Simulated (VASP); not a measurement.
# Al4W3C4 (an interface model) in VASP: relaxation of the atoms with PBE

Aim: the relaxation of the atoms of Al4W3C4 (an interface model) with PBE.

All numbers are computed with VASP 6.6.1; they aren't measurements. Logs are shortened: lines on timing, memory, paths and dates and some standing lists are left out, and cuts for length are marked.

## (1) The structure

The cell holds a interface, 11 atoms: a = 2.920 Å, b = 2.920 Å, c = 28.583 Å, α = 90.00°, β = 90.00°, γ = 120.00°.

The cell was built by a generator and needn't be a form met in nature.

## (2) Relaxation of the atoms, PBE

File INCAR:

```
SYSTEM = Al4W3C4
PREC     = Accurate       ! precision mode
ENCUT    = 520            ! plane-wave cutoff, eV
EDIFF    = 1E-7           ! SCF threshold, eV
ISMEAR   = 1              ! smearing method
SIGMA    = 0.1            ! smearing width, eV
LREAL    = .FALSE.        ! projectors in reciprocal space
LASPH    = .TRUE.         ! aspherical terms in the spheres
NELM     = 100            ! most SCF steps
ALGO     = Fast           ! electronic algorithm
ISIF     = 2              ! what is computed and relaxed
LWAVE    = .FALSE.        ! write WAVECAR
LCHARG   = .FALSE.        ! write CHGCAR
LDIPOL   = .TRUE.       
IDIPOL   = 3            
DIPOL    = 0.5 0.5 0.473
GGA      = PE             ! functional
IBRION   = 2              ! ionic algorithm
NSW      = 90             ! ionic steps
EDIFFG   = -0.08          ! ionic threshold
```

File KPOINTS:

```
Automatic mesh
0
G
  10 10 1
  0 0 0
```

File POSCAR:

```
Al4W3C4
1.0
    1.4602435389      2.5292160300      0.0000000000
   -2.9204870777      0.0000000000      0.0000000000
    0.0000000000      0.0000000000     28.5828597884
C W Al
4 3 4
Selective dynamics
Direct
    0.6666670000      0.3333330000      0.2099160142  F F F
    0.6666670000      0.3333330000      0.3096258607  T T T
    0.6666670000      0.3333330000      0.4093357072  T T T
    0.6666670000      0.3333330000      0.5090455537  T T T
    0.0000000000      0.0000000000      0.2597709374  T T T
    0.0000000000      0.0000000000      0.3594807839  T T T
    0.0000000000      0.0000000000      0.4591906304  T T T
    0.3333340000      0.6666660000      0.5510287565  T T T
    0.0000000000      1.0000000000      0.6307138329  T T T
    0.6666670000      0.3333330000      0.7103989094  T T T
    0.3333340000      0.6666660000      0.7900839858  T T T
```

Potentials or basis: VASP PAW PBE potentials, release 64 (C, W_sv, Al).

Command:

```bash
$ cat potpaw_PBE.64/C/POTCAR potpaw_PBE.64/W_sv/POTCAR potpaw_PBE.64/Al/POTCAR > POTCAR
$ mpirun -np 1 vasp_std > vasp.out
```

OUTCAR:

```text
SYSTEM = Al4W3C4
   PREC = Accurate
   ENCUT = 520
   EDIFF = 1E-7
   ISMEAR = 1
   LREAL = .FALSE.
   LASPH = .TRUE.
   NELM = 100
   ISIF = 2
   GGA = PE
   IBRION = 2
   NSW = 90
   EDIFFG = -0.08

 ion  position               nearest neighbor table
   1  0.667  0.333  0.210-   5 2.21   5 2.21   5 2.21
   2  0.667  0.333  0.310-   6 2.21   5 2.21   6 2.21   5 2.21   6 2.21   5 2.21
   3  0.667  0.333  0.409-   7 2.21   6 2.21   7 2.21   6 2.21   7 2.21   6 2.21
   4  0.667  0.333  0.509-   8 2.07   8 2.07   8 2.07   7 2.21   7 2.21   7 2.21
   5  0.000  0.000  0.260-   1 2.21   2 2.21   1 2.21   2 2.21   1 2.21   2 2.21   6 2.85
   6  0.000  0.000  0.359-   2 2.21   3 2.21   2 2.21   3 2.21   2 2.21   3 2.21   5 2.85   7 2.85

   7  0.000  0.000  0.459-   3 2.21   4 2.21   3 2.21   4 2.21   3 2.21   4 2.21   6 2.85   8 3.12
                             8 3.12   8 3.12
   8  0.333  0.667  0.551-   4 2.07   4 2.07   4 2.07   9 2.83   9 2.83   9 2.83   7 3.12   7 3.12
                             7 3.12
   9  0.000  0.000  0.631-   8 2.83  10 2.83   8 2.83  10 2.83  10 2.83   8 2.83
  10  0.667  0.333  0.710-  11 2.83   9 2.83  11 2.83   9 2.83  11 2.83   9 2.83
  11  0.333  0.667  0.790-  10 2.83  10 2.83  10 2.83

  LATTYP: Found a hexagonal cell.
 ALAT       =     2.9204871031
 C/A-ratio  =     9.7870179800

  Lattice vectors:

 A1 = (   1.4602435389,   2.5292160300,   0.0000000000)
 A2 = (  -2.9204870777,   0.0000000000,   0.0000000000)
 A3 = (   0.0000000000,   0.0000000000,  28.5828597884)

Analysis of symmetry for initial positions (statically):
=====================================================================
 Subroutine PRICEL returns:
 Original cell was already a primitive cell.

 Routine SETGRP: Setting up the symmetry group for a
 hexagonal supercell.

 Subroutine GETGRP returns: Found  6 space group operations
 (whereof  6 operations were pure point group operations)
 out of a pool of 24 trial point group operations.

The static configuration has the point symmetry C_3v.

Analysis of symmetry for dynamics (positions and initial velocities):
=====================================================================
 Subroutine PRICEL returns:
 Original cell was already a primitive cell.

 Routine SETGRP: Setting up the symmetry group for a
 hexagonal supercell.

 Subroutine GETGRP returns: Found  6 space group operations
 (whereof  6 operations were pure point group operations)
 out of a pool of 24 trial point group operations.

The dynamic configuration has the point symmetry C_3v.

Analysis of constrained symmetry for selective dynamics:
=====================================================================
 Subroutine PRICEL returns:
 Original cell was already a primitive cell.

 Routine SETGRP: Setting up the symmetry group for a
 hexagonal supercell.

 Subroutine GETGRP returns: Found  6 space group operations
 (whereof  6 operations were pure point group operations)
 out of a pool of 24 trial point group operations.

The constrained configuration has the point symmetry C_3v.

 Subroutine INISYM returns: Found  6 space group operations
 (whereof  6 operations are pure point group operations),
 and found     1 'primitive' translations

----------------------------------------------------------------------------------------

                                     Primitive cell

  volume of cell :     211.1285

  direct lattice vectors                    reciprocal lattice vectors
     1.460243539  2.529216030  0.000000000     0.000000000  0.395379433  0.000000000
    -2.920487078  0.000000000  0.000000000    -0.342408637  0.197689717  0.000000000
     0.000000000  0.000000000 28.582859788     0.000000000  0.000000000  0.034986002

  length of vectors
     2.920487103  2.920487078 28.582859788     0.395379433  0.395379436  0.034986002

  position of ions in fractional coordinates (direct lattice)
     0.666667000  0.333333000  0.209916014
     0.666667000  0.333333000  0.309625861
     0.666667000  0.333333000  0.409335707
     0.666667000  0.333333000  0.509045554
[... 71 lines left out ...]
   NGXF,Y,Z  is equivalent  to a cutoff of  27.32, 27.32, 25.13 a.u.
 SYSTEM =  Al4W3C4
   PREC   = accura    normal or accurate (medium, high low for compatibility)
   ISTART =      0    job   : 0-new  1-cont  2-samecut
   ICHARG =      2    charge: 1-file 2-atom 10-const
   ISPIN  =      1    spin polarized calculation?
   LNONCOLLINEAR =      F non collinear calculations
   LSORBIT =      F    spin-orbit coupling
   LASPH  =      T    aspherical Exc in radial PAW
   ENCUT  =  520.0 eV  38.22 Ry    6.18 a.u.   5.43  5.43 53.15*2*pi/ulx,y,z
   NELM   =    100;   NELMIN=  2; NELMDL= -5     # of ELM steps
   EDIFF  = 0.1E-06   stopping-criterion for ELM
   LREAL  =      F    real-space projection
   EDIFFG = -.8E-01   stopping-criterion for IOM
   NSW    =     90    number of steps for IOM
   IBRION =      2    ionic relax: 0-MD 1-quasi-New 2-CG
   NFREE  =      1    steps in history (QN), initial steepest desc. (CG)
   ISIF   =      2    stress and relaxation
   ISYM   =      2    0-nonsym 1-usesym 2-fastsym
   POTIM  = 0.5000    time-step for ionic-motion
   TEBEG  =    0.0;   TEEND  =   0.0 temperature during run
   PSTRESS=    0.0 pullay stress
   NELECT =      70.0000    total number of electrons
   NUPDOWN=      -1.0000    fix difference up-down
   EMIN   =  10.00;   EMAX   =-10.00  energy-range for DOS
   EFERMI =   0.00;   METHOD = LEGACY
   ISMEAR =     1;   SIGMA  =   0.10  broadening in eV -4-tet -1-fermi 0-gaus
   EFERMI_NEDOS =   21; number of points for ismear=-14 and -15
   IALGO  =     68    algorithm
   IMIX   =      4    mixing-type and parameters
     AMIX     =   0.40;   BMIX     =  1.00
     AMIX_MAG =   1.60;   BMIX_MAG =  1.00
  volume/ion in A,a.u.               =      19.19       129.52
  Fermi-wavevector in a.u.,A,eV,Ry     =   1.133075  2.141201 17.467953  1.283858
  Thomas-Fermi vector in A             =   2.269777
   LORBIT       =      0    0 simple, 1 ext, 2 COOP (PROOUT), +10 PAW based schemes
   GGA     = PE    functional components
   LHFCALC =     F    Hartree Fock is set to
   AEXX    =    0.0000 exact exchange contribution
   IVDW    =     0    specifies the selected vdW correction
   LEPSILON=     F    determine dielectric tensor
   LRPA    =     F    only Hartree local field effects (RPA)
 conjugate gradient relaxation of ions
 non-spin polarized calculation
 RMM-DIIS sequential band-by-band and
 Methfessel and Paxton  Order N= 1 SIGMA  =   0.10
  energy-cutoff  :      520.00
  volume of cell :      211.13
 maximum number of plane-waves:      5781
 NGX is ok and might be reduce to    24
   NGX = 11   NGY = 11   NGZ =107

--------------------------------------- Ionic step        1  -------------------------------------------

 number of electron      70.0000006 magnetization

 Free energy of the ion-electron system (eV)
  ---------------------------------------------------
  ext. energy  EPLUGINS =         0.00000000
  ---------------------------------------------------
  free energy    TOTEN  =       -87.23100706 eV

  energy without entropy =      -87.22887042  energy(sigma->0) =      -87.23029484

------------------------ aborting loop because EDIFF is reached ----------------------------------------

  FORCE on cell =-STRESS in cart. coord.  units (eV):
  Direction    XX          YY          ZZ          XY          YZ          ZX
  --------------------------------------------------------------------------------------
  -------------------------------------------------------------------------------------
  Total        1.4249472      1.4249473     -8.6316012      0.0000000      0.0000000      0.0000000
  in kB       10.8134050     10.8134052    -65.5020747      0.0000000      0.0000000      0.0000000
  external PRESSURE =     -14.6250881 kB  Pullay stress =       0.0000000 kB
[... 26 lines left out ...]
  FREE ENERGIE OF THE ION-ELECTRON SYSTEM (eV)
  ---------------------------------------------------
  free  energy   TOTEN  =       -87.2310070560 eV

  energy  without entropy=      -87.2288704160  energy(sigma->0) =      -87.23029484

 dipolmoment           0.000000      0.000000      0.031854 electrons x Angstroem

--------------------------------------- Ionic step        2  -------------------------------------------

 number of electron      70.0000007 magnetization

------------------------ aborting loop because EDIFF is reached ----------------------------------------
[... 79 lines left out ...]
  FREE ENERGIE OF THE ION-ELECTRON SYSTEM (eV)
  ---------------------------------------------------
  free  energy   TOTEN  =       -87.9232581295 eV

  energy  without entropy=      -87.9195227784  energy(sigma->0) =      -87.92201301

[... ionic steps 4 to 29 ...]

--------------------------------------- Ionic step       30  -------------------------------------------

 number of electron      70.0000009 magnetization

------------------------ aborting loop because EDIFF is reached ----------------------------------------
[... 85 lines left out ...]
--------------------------------------- Ionic step       32  -------------------------------------------

 number of electron      70.0000004 magnetization

 dipolmoment           0.000000      0.000000     -0.090255 electrons x Angstroem

 Free energy of the ion-electron system (eV)
  ---------------------------------------------------
  ext. energy  EPLUGINS =         0.00000000
  ---------------------------------------------------
  free energy    TOTEN  =       -88.28738507 eV

  energy without entropy =      -88.28693603  energy(sigma->0) =      -88.28723539

 E-fermi :   4.1911     XC(G=0):  -8.1969

 val. band max:        4.1356913768   @ k =   0.0000   0.0000   0.0000
 cond. band min:       4.2024919168   @ k =   0.3000   0.2000   0.0000
 fundamental gap:      0.0668005400
 Fermi energy:         4.1910971455

 k-point     1 :       0.0000    0.0000    0.0000
  band No.  band energies     occupation
      1     -70.1390      2.00000
      2     -69.9886      2.00000
      3     -69.8743      2.00000
      4     -34.6304      2.00000
      5     -34.3166      2.00000
      6     -34.0647      2.00000
[... 619 lines left out ...]
     41       5.9814     -0.00000
     42       6.4951      0.00000

------------------------ aborting loop because EDIFF is reached ----------------------------------------

 vacuum level on the upper side and lower side of the slab       (xc-potential included)        -1.348         1.047

  FORCE on cell =-STRESS in cart. coord.  units (eV):
  Direction    XX          YY          ZZ          XY          YZ          ZX
  --------------------------------------------------------------------------------------
  -------------------------------------------------------------------------------------
  Total        5.7685111      5.7685112     -0.0665688      0.0000000      0.0000000      0.0000000
  in kB       43.7751275     43.7751285     -0.5051665      0.0000000      0.0000000      0.0000000
  external PRESSURE =      29.0150299 kB  Pullay stress =       0.0000000 kB
[... 26 lines left out ...]
  FREE ENERGIE OF THE ION-ELECTRON SYSTEM (eV)
  ---------------------------------------------------
  free  energy   TOTEN  =       -88.2873850657 eV

  energy  without entropy=      -88.2869360331  energy(sigma->0) =      -88.28723539

 reached required accuracy - stopping structural energy minimisation

 vacuum level on the upper side and lower side of the slab         7.798        10.202
```

Wall time 46 min (1 thread of Intel Xeon 6975P-C (Granite Rapids), shared host); peak memory 0.46 GiB.

Results:

- Free energy: -88.2874 eV
- Energy gained by relaxing: 96.0 meV/atom
- Ionic steps: 32
- Band gap on the k mesh: none (metal or under the smearing width)

Step by step:
| step | energy change (eV) | largest force (eV/Å) | pressure (GPa) |
| --- | --- | --- | --- |
| 1 | 0.0000 | 5.5721 | -1.46 |
| 2 | -0.6520 | 1.5002 | -1.10 |
| 3 | -0.6923 | 2.3892 | -1.51 |
| 4 | -0.7698 | 1.6754 | -1.44 |
| 5 | -0.7707 | 1.5854 | -1.41 |
| 6 | -0.8122 | 1.6393 | -1.47 |
| 7 | -0.8161 | 1.6605 | -1.46 |
| 8 | -0.8521 | 1.4865 | -1.37 |
| 9 | -0.8728 | 1.2096 | -1.15 |
| 10 | -0.8982 | 1.0223 | -1.01 |
| 11 | -0.9403 | 0.4914 | -0.49 |
| 12 | -0.9427 | 0.5619 | -0.32 |
| 13 | -0.9604 | 0.4634 | -0.11 |
| 14 | -0.9700 | 0.5888 | 0.23 |
| 15 | -0.9869 | 0.4670 | 0.59 |
| 16 | -0.9900 | 0.4047 | 0.84 |
| 17 | -0.9943 | 0.3463 | 1.00 |
| 18 | -0.9944 | 0.3330 | 1.04 |
| 19 | -0.9994 | 0.3201 | 1.13 |
| 20 | -1.0092 | 0.2817 | 1.41 |
| 21 | -1.0061 | 0.6815 | 2.03 |
| 22 | -1.0117 | 0.4203 | 1.65 |
| 23 | -1.0147 | 0.3950 | 1.70 |
| 24 | -1.0225 | 0.3183 | 1.84 |
| 25 | -1.0318 | 0.2943 | 2.14 |
| 26 | -1.0241 | 0.8549 | 2.80 |
| 27 | -1.0333 | 0.3503 | 2.32 |
| 28 | -1.0394 | 0.2779 | 2.41 |
| 29 | -1.0434 | 0.4583 | 2.58 |
| 30 | -1.0503 | 0.2786 | 2.68 |
| 31 | -1.0551 | 0.1242 | 2.87 |
| 32 | -1.0564 | 0.0783 | 2.90 |

Final structure:
```xyz
11
Lattice="1.4602 2.5292 0.0000 -2.9205 0.0000 0.0000 0.0000 0.0000 28.5829" Properties=species:S:1:pos:R:3 pbc="T T T"
C     0.0000    1.6861    6.0000
C     0.0000    1.6861    8.6207
C     0.0000    1.6861   11.4271
C     0.0000    1.6861   14.2210
W     0.0000    0.0000    7.0975
W    -2.9205    0.0000   10.0074
W     0.0000    0.0000   12.8504
Al   -1.4602    0.8431   15.3398
Al    1.4602    2.5292   17.6152
Al    0.0000    1.6861   19.9134
Al   -1.4602    0.8431   22.2737
```

Caveat: the relaxation stopped at a loose force limit of 0.08 eV/Å, so its end isn't a converged minimum.
